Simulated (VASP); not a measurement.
Data:

```
CELL_PARAMETERS angstrom
      3.09400     0.00000     0.00000
      0.00000     3.09400     0.00000
      0.00000     0.00000     3.09400
ATOMIC_POSITIONS crystal
  Au 0.00000 0.00000 0.00000
  Cl 0.50000 0.50000 0.50000
```

Level of theory: PBEsol GGA, VASP's PBE PAW potentials (set 64) (plane waves; VASP). Run with 400 eV cut-off, 8×8×8 Γ-centred mesh, Gaussian smearing of 0.050 eV, potentials Au Cl.

Energy and stress use the plane-wave basis of the starting cell.

Task: The ions, cell shape and volume are relaxed. Which structure does the run end with?

Result: 
```
CELL_PARAMETERS angstrom
      3.32421     0.00000     0.00000
      0.00000     3.32421     0.00000
      0.00000     0.00000     3.32421
ATOMIC_POSITIONS crystal
  Au 0.00000 0.00000 0.00000
  Cl 0.50000 0.50000 0.50000
```
Space group Pm-3m (221), at a tolerance of 0.03 Å.

Task: How do energy and volume change from the first to the last step?

Result: The energy (σ→0) changes by -288.4 meV/atom and the volume by +24.0 %, in 19 ionic steps.

```csv
step,E(σ→0) (eV),max force (eV/Å),pressure (GPa),volume (Å³)
1,-4.5912,0.000,32.37,29.62
2,-4.8888,0.000,-9.54,44.38
3,-5.1678,0.000,-0.20,36.85
4,-5.1678,0.000,0.14,36.69
5,-5.1678,0.000,0.16,36.69
6,-5.1678,0.000,0.17,36.69
7,-5.1678,0.000,0.16,36.69
8,-5.1678,0.000,0.15,36.69
9,-5.1678,0.000,0.15,36.69
10,-5.1678,0.000,0.15,36.69
11,-5.1678,0.000,0.16,36.69
12,-5.1678,0.000,0.16,36.69
13,-5.1678,0.000,0.16,36.69
14,-5.1678,0.000,0.16,36.69
15,-5.1678,0.000,0.16,36.70
16,-5.1679,0.000,0.17,36.70
17,-5.1679,0.000,0.14,36.70
18,-5.1679,0.000,0.12,36.71
19,-5.1679,0.000,0.07,36.73
```

The structure was generated: AuCl was put into the CsCl type type (Pm-3m), which need not be its known phase. This run relaxes it. Symmetry was kept, so distortions that lower it aren't found.
